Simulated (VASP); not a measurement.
# PW (Fm-3m) in VASP: single point with r2SCAN

Aim: the single point of PW with r2SCAN.

All numbers are computed with VASP 6.6.1; they aren't measurements. Logs are shortened: lines on timing, memory, paths and dates and some standing lists are left out, and cuts for length are marked.

### Step 1. The cell of the first run

It takes space group Fm-3m (No. 225, cubic). The conventional cell has a = 5.206 Å, b = 5.206 Å, c = 5.206 Å, α = 90.00°, β = 90.00°, γ = 90.00°. P (site symmetry m-3m) has 6 W at 2.60 Å within 3.4 Å. Within 3.4 Å of W (site symmetry m-3m) lie 6 P at 2.60 Å.

### Step 2. Single point, r2SCAN

POSCAR reads:

```
PW
1.0
    0.0000000000      2.6031660000      2.6031660000
    2.6031660000      0.0000000000      2.6031660000
    2.6031660000      2.6031660000      0.0000000000
P W
1 1
Direct
    0.5000000000      0.5000000000      0.5000000000
    0.0000000000      0.0000000000      0.0000000000
```

INCAR.step1 reads:

```
PREC     = Accurate       # precision mode
ENCUT    = 550            # plane-wave cutoff, eV
ISMEAR   = 1              # smearing method
SIGMA    = 0.015          # smearing width, eV
LREAL    = F              # projectors in reciprocal space
LASPH    = T              # aspherical terms in the spheres
NELM     = 120            # most SCF steps
NBANDS   = 16             # bands
GGA      = PE             # functional
ALGO     = Normal         # electronic algorithm
EDIFF    = 1E-5           # SCF threshold, eV
LWAVE    = T              # write WAVECAR
LCHARG   = F              # write CHGCAR
GGA_COMPAT= F
```

INCAR.step2 reads:

```
PREC     = Accurate       # precision mode
ENCUT    = 550            # plane-wave cutoff, eV
EDIFF    = 1E-6           # SCF threshold, eV
ISMEAR   = 1              # smearing method
SIGMA    = 0.015          # smearing width, eV
LREAL    = F              # projectors in reciprocal space
LASPH    = T              # aspherical terms in the spheres
NELM     = 120            # most SCF steps
ALGO     = Normal         # electronic algorithm
ISIF     = 2              # what is computed and relaxed
LWAVE    = F              # write WAVECAR
LCHARG   = F              # write CHGCAR
METAGGA  = R2SCAN         # meta-GGA
LMIXTAU  = T            
NBANDS   = 16             # bands
ISTART   = 1            
GGA_COMPAT= F
```

KPOINTS reads:

```
Automatic mesh
0
Gamma
  8 8 8
```

Potentials or basis: VASP PAW PBE potentials, release 64 (P, W_sv).

Launch:

```
cat potpaw_PBE.64/P/POTCAR potpaw_PBE.64/W_sv/POTCAR > POTCAR
cp INCAR.step1 INCAR
mpirun -np 1 vasp_std > vasp.out
cp INCAR.step2 INCAR
mpirun -np 1 vasp_std > vasp.out
```

OUTCAR:

```text
PREC = Accurate
   ENCUT = 550
   EDIFF = 1E-6
   ISMEAR = 1
   LREAL = F
   LASPH = T
   NELM = 120
   ISIF = 2
   METAGGA = R2SCAN
   ISTART = 1

 ion  position               nearest neighbor table
   1  0.500  0.500  0.500-   2 2.60   2 2.60   2 2.60   2 2.60   2 2.60   2 2.60
   2  0.000  0.000  0.000-   1 2.60   1 2.60   1 2.60   1 2.60   1 2.60   1 2.60

  LATTYP: Found a face centered cubic cell.
 ALAT       =     5.2063320000

  Lattice vectors:

 A1 = (   0.0000000000,   2.6031660000,   2.6031660000)
 A2 = (   2.6031660000,   0.0000000000,   2.6031660000)
 A3 = (   2.6031660000,   2.6031660000,   0.0000000000)

Analysis of symmetry for initial positions (statically):
=====================================================================
 Subroutine PRICEL returns:
 Original cell was already a primitive cell.

 Routine SETGRP: Setting up the symmetry group for a
 face centered cubic supercell.

 Subroutine GETGRP returns: Found 48 space group operations
 (whereof 48 operations were pure point group operations)
 out of a pool of 48 trial point group operations.

The static configuration has the point symmetry O_h .

Analysis of symmetry for dynamics (positions and initial velocities):
=====================================================================
 Subroutine PRICEL returns:
 Original cell was already a primitive cell.

 Routine SETGRP: Setting up the symmetry group for a
 face centered cubic supercell.

 Subroutine GETGRP returns: Found 48 space group operations
 (whereof 48 operations were pure point group operations)
 out of a pool of 48 trial point group operations.

The dynamic configuration has the point symmetry O_h .

 Subroutine INISYM returns: Found 48 space group operations
 (whereof 48 operations are pure point group operations),
 and found     1 'primitive' translations

----------------------------------------------------------------------------------------

                                     Primitive cell

  volume of cell :      35.2806

  direct lattice vectors                    reciprocal lattice vectors
     0.000000000  2.603166000  2.603166000    -0.192073806  0.192073806  0.192073806
     2.603166000  0.000000000  2.603166000     0.192073806 -0.192073806  0.192073806
     2.603166000  2.603166000  0.000000000     0.192073806  0.192073806 -0.192073806

  length of vectors
     3.681432662  3.681432662  3.681432662     0.332681590  0.332681590  0.332681590

  position of ions in fractional coordinates (direct lattice)
     0.500000000  0.500000000  0.500000000
     0.000000000  0.000000000  0.000000000

  ion indices of the primitive-cell ions
   primitive index   ion index
                 1           1
                 2           2

----------------------------------------------------------------------------------------

 KPOINTS: Automatic mesh

Automatic generation of k-mesh.
 Grid dimensions read from file:
 generate k-points for:    8    8    8

 Generating k-lattice:

  Cartesian coordinates                     Fractional coordinates (reciprocal lattice)
    -0.024009226  0.024009226  0.024009226     0.125000000  0.000000000  0.000000000
     0.024009226 -0.024009226  0.024009226     0.000000000  0.125000000  0.000000000
     0.024009226  0.024009226 -0.024009226     0.000000000  0.000000000  0.125000000

  Length of vectors
     0.041585199  0.041585199  0.041585199

  Shift w.r.t. Gamma in fractional coordinates (k-lattice)
     0.000000000  0.000000000  0.000000000

 Subroutine IBZKPT returns following result:
 ===========================================

 Found     29 irreducible k-points:

 Following reciprocal coordinates:
            Coordinates               Weight
  0.000000  0.000000  0.000000      1.000000
  0.125000  0.000000  0.000000      8.000000
  0.250000  0.000000  0.000000      8.000000
  0.375000  0.000000  0.000000      8.000000
  0.500000  0.000000  0.000000      4.000000
  0.125000  0.125000  0.000000      6.000000
[... 16 lines left out ...]
  0.500000  0.250000  0.125000     48.000000
 -0.375000  0.250000  0.125000     24.000000
 [... further k-points ...]
   k-points           NKPTS =     29   k-points in BZ     NKDIM =     29   number of bands    NBANDS=     16
   number of dos      NEDOS =    301   number of ions     NIONS =      2
   total plane-waves  NPLWV =  21952
   dimension x,y,z NGX =    28 NGY =   28 NGZ =   28
   dimension x,y,z NGXF=    56 NGYF=   56 NGZF=   56
   ions per type =               1   1
   NGX,Y,Z   is equivalent  to a cutoff of  12.64, 12.64, 12.64 a.u.
   NGXF,Y,Z  is equivalent  to a cutoff of  25.29, 25.29, 25.29 a.u.
 SYSTEM =  unknown system
   PREC   = accura    normal or accurate (medium, high low for compatibility)
   ISTART =      1    job   : 0-new  1-cont  2-samecut
   ICHARG =      0    charge: 1-file 2-atom 10-const
   ISPIN  =      1    spin polarized calculation?
   LNONCOLLINEAR =      F non collinear calculations
   LSORBIT =      F    spin-orbit coupling
   LASPH  =      T    aspherical Exc in radial PAW
   ENCUT  =  550.0 eV  40.42 Ry    6.36 a.u.   7.04  7.04  7.04*2*pi/ulx,y,z
   NELM   =    120;   NELMIN=  2; NELMDL=  0     # of ELM steps
   EDIFF  = 0.1E-05   stopping-criterion for ELM
   LREAL  =      F    real-space projection
   EDIFFG = 0.1E-04   stopping-criterion for IOM
   NSW    =      0    number of steps for IOM
   IBRION =     -1    ionic relax: 0-MD 1-quasi-New 2-CG
   NFREE  =      0    steps in history (QN), initial steepest desc. (CG)
   ISIF   =      2    stress and relaxation
   ISYM   =      2    0-nonsym 1-usesym 2-fastsym
   POTIM  = 0.5000    time-step for ionic-motion
   TEBEG  =    0.0;   TEEND  =   0.0 temperature during run
   PSTRESS=    0.0 pullay stress
   NELECT =      19.0000    total number of electrons
   NUPDOWN=      -1.0000    fix difference up-down
   EMIN   =  10.00;   EMAX   =-10.00  energy-range for DOS
   EFERMI =   0.00;   METHOD = LEGACY
   ISMEAR =     1;   SIGMA  =   0.01  broadening in eV -4-tet -1-fermi 0-gaus
   EFERMI_NEDOS =   21; number of points for ismear=-14 and -15
   IALGO  =     38    algorithm
   IMIX   =      4    mixing-type and parameters
     AMIX     =   0.40;   BMIX     =  1.00
     AMIX_MAG =   1.60;   BMIX_MAG =  1.00
  volume/ion in A,a.u.               =      17.64       119.04
  Fermi-wavevector in a.u.,A,eV,Ry     =   1.331928  2.516979 24.137183  1.774033
  Thomas-Fermi vector in A             =   2.460902
   LORBIT       =      0    0 simple, 1 ext, 2 COOP (PROOUT), +10 PAW based schemes
   METAGGA = R2SCAN    functional components
   LHFCALC =     F    Hartree Fock is set to
   AEXX    =    0.0000 exact exchange contribution
   IVDW    =     0    specifies the selected vdW correction
   LEPSILON=     F    determine dielectric tensor
   LRPA    =     F    only Hartree local field effects (RPA)
 non-spin polarized calculation
 Methfessel and Paxton  Order N= 1 SIGMA  =   0.01
  energy-cutoff  :      550.00
  volume of cell :       35.28
 maximum number of plane-waves:      1056
   NGX = 15   NGY = 15   NGZ = 15

 number of electron      19.0000002 magnetization

 Free energy of the ion-electron system (eV)
  ---------------------------------------------------
  ext. energy  EPLUGINS =         0.00000000
  ---------------------------------------------------
  free energy    TOTEN  =       -58.99632192 eV

  energy without entropy =      -58.99621320  energy(sigma->0) =      -58.99628568

 E-fermi :   9.0773     XC(G=0): -12.5168

 val. band max:        9.0733527189   @ k =  -0.2500   0.5000   0.2500
 cond. band min:       9.0789364888   @ k =  -0.2500   0.5000   0.2500
 fundamental gap:      0.0055837699
 Fermi energy:         9.0773186589

 k-point     1 :       0.0000    0.0000    0.0000
  band No.  band energies     occupation
      1     -67.7909      2.00000
      2     -31.2981      2.00000
      3     -31.2981      2.00000
      4     -31.2981      2.00000
      5      -5.1723      2.00000
      6       6.9800      2.00000
[... 8 lines left out ...]
     15      18.3038      0.00000
     16      21.8344      0.00000

 k-point     2 :       0.1250    0.0000    0.0000
  band No.  band energies     occupation
      1     -67.7904      2.00000
      2     -31.3121      2.00000
      3     -31.2999      2.00000
      4     -31.2999      2.00000
      5      -4.9067      2.00000
      6       5.8654      2.00000
[... 8 lines left out ...]
     15      18.4352      0.00000
     16      20.7881      0.00000

 k-point     3 :       0.2500    0.0000    0.0000
  band No.  band energies     occupation
      1     -67.7893      2.00000
      2     -31.3457      2.00000
      3     -31.3042      2.00000
      4     -31.3042      2.00000
      5      -4.1571      2.00000
      6       3.8672      2.00000
[... 8 lines left out ...]
     15      18.0862      0.00000
     16      18.8156      0.00000

 k-point     4 :       0.3750    0.0000    0.0000
  band No.  band energies     occupation
      1     -67.7883      2.00000
      2     -31.3791      2.00000
      3     -31.3086      2.00000
      4     -31.3086      2.00000
      5      -3.1105      2.00000
      6       1.9832      2.00000
[... 8 lines left out ...]
     15      16.7035      0.00000
     16      16.7035      0.00000

 k-point     5 :       0.5000    0.0000    0.0000
  band No.  band energies     occupation
      1     -67.7878      2.00000
      2     -31.3929      2.00000
      3     -31.3103      2.00000
      4     -31.3103      2.00000
      5      -2.4449      2.00000
      6       1.0348      2.00000
[... 8 lines left out ...]
     15      15.5564      0.00000
     16      15.5564      0.00000

 k-point     6 :       0.1250    0.1250    0.0000
  band No.  band energies     occupation
      1     -67.7903      2.00000
      2     -31.3112      2.00000
      3     -31.3032      2.00000
      4     -31.3032      2.00000
      5      -4.8290      2.00000
      6       5.1402      2.00000
[... 8 lines left out ...]
     15      18.7446      0.00000
     16      20.3088      0.00000
[... 267 lines left out ...]
 k-point    21 :       0.5000    0.5000    0.0000
  band No.  band energies     occupation
      1     -67.7868      2.00000
      2     -31.3818      2.00000
      3     -31.3330      2.00000
      4     -31.3330      2.00000
      5      -3.1503      2.00000
      6       3.3846      2.00000
[... 8 lines left out ...]
     15      20.0365      0.00000
     16      21.4447      0.00000

 k-point    22 :       0.3750    0.2500    0.1250
  band No.  band energies     occupation
      1     -67.7886      2.00000
      2     -31.3530      2.00000
      3     -31.3217      2.00000
      4     -31.3099      2.00000
      5      -3.6900      2.00000
      6       3.0498      2.00000
[... 8 lines left out ...]
     15      17.1001      0.00000
     16      17.8505      0.00000

 k-point    23 :       0.5000    0.2500    0.1250
  band No.  band energies     occupation
      1     -67.7877      2.00000
      2     -31.3711      2.00000
      3     -31.3313      2.00000
      4     -31.3154      2.00000
      5      -2.9593      2.00000
      6       2.2725      2.00000
[... 8 lines left out ...]
     15      16.1752      0.00000
     16      17.7159      0.00000

 k-point    24 :      -0.3750    0.2500    0.1250
  band No.  band energies     occupation
      1     -67.7873      2.00000
      2     -31.3790      2.00000
      3     -31.3339      2.00000
      4     -31.3185      2.00000
      5      -2.5796      2.00000
      6       1.8803      2.00000
[... 8 lines left out ...]
     15      17.1914      0.00000
     16      18.2884      0.00000

 [... further k-points ...]
[... 5 lines left out ...]
  --------------------------------------------------------------------------------------
  -------------------------------------------------------------------------------------
  Total       -5.3264252     -5.3264252     -5.3264252      0.0000000     -0.0000000      0.0000000
  in kB     -241.8860538   -241.8860538   -241.8860538      0.0000000     -0.0000000      0.0000000
  external PRESSURE =    -241.8860538 kB  Pullay stress =       0.0000000 kB

 VOLUME and BASIS-vectors are now :
 -----------------------------------------------------------------------------
  energy-cutoff  :      550.00
  volume of cell :       35.28
      direct lattice vectors                 reciprocal lattice vectors
     0.000000000  2.603166000  2.603166000    -0.192073806  0.192073806  0.192073806
     2.603166000  0.000000000  2.603166000     0.192073806 -0.192073806  0.192073806
     2.603166000  2.603166000  0.000000000     0.192073806  0.192073806 -0.192073806

 POSITION                                       TOTAL-FORCE (eV/Angst)
 -----------------------------------------------------------------------------------
      2.60317      2.60317      2.60317         0.000000      0.000000      0.000000
      0.00000      0.00000      0.00000         0.000000     -0.000000     -0.000000
 -----------------------------------------------------------------------------------
    total drift:                               -0.000000      0.000000      0.000000

  FREE ENERGIE OF THE ION-ELECTRON SYSTEM (eV)
  ---------------------------------------------------
  free  energy   TOTEN  =       -58.9963219248 eV

  energy  without entropy=      -58.9962132016  energy(sigma->0) =      -58.99628568
```

Run time: 54 s. Hardware: 1 thread of Intel Xeon 8481C, shared host; peak memory 0.18 GiB.

What came out:

```
Free energy            : -58.9963 eV
Pressure               : -24.2 GPa
Band gap on the k mesh : zero (an odd number of electrons rules out a gap without spin polarisation)
```

Caveat: the cell stands under tension; the PAW data sets were made with another functional, which shifts forces and pressure a little; spin-orbit coupling is left out, which moves the levels of the heavy elements; an odd number of electrons without spin polarisation forces a metal; a magnetic or distorted state may lie lower.
